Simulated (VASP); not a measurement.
Consider the following.

```
CdCl2
1.0
    1.90853     1.10189     6.06153
   -1.90853     1.10189     6.06153
    0.00000    -2.20378     6.06153
Cd Cl
1 2
Direct
  0.00000   0.00000   0.00000
  0.73412   0.73412   0.76815
  0.25454   0.25454   0.25454
```

Level of theory: PBEsol GGA, VASP's PBE PAW potentials (set 64) (plane waves; VASP 6.6.1). Run with 480 eV cut-off, 6×6×6 Γ-centred mesh, Gaussian smearing of 0.050 eV, potentials Cd Cl.

**Question.** Estimate the energy per atom (σ→0), largest force, band gap (on the k-mesh) with the smallest direct gap where there is one.

**Answer.** 
- band gap (on the k-mesh) = 3.53 eV
- smallest direct gap (on the k-mesh) = 3.61 eV
- energy per atom (σ→0) = -2.806 eV/atom
- largest force = 0.00541 Ry/bohr

Total energies compare only between runs with the same potentials, cut-off and functional.

The structure comes from a computed database's CdCl2 entry (R-3m); how it stands against other phases isn't given here. This cell was strained or had an atom moved on purpose.
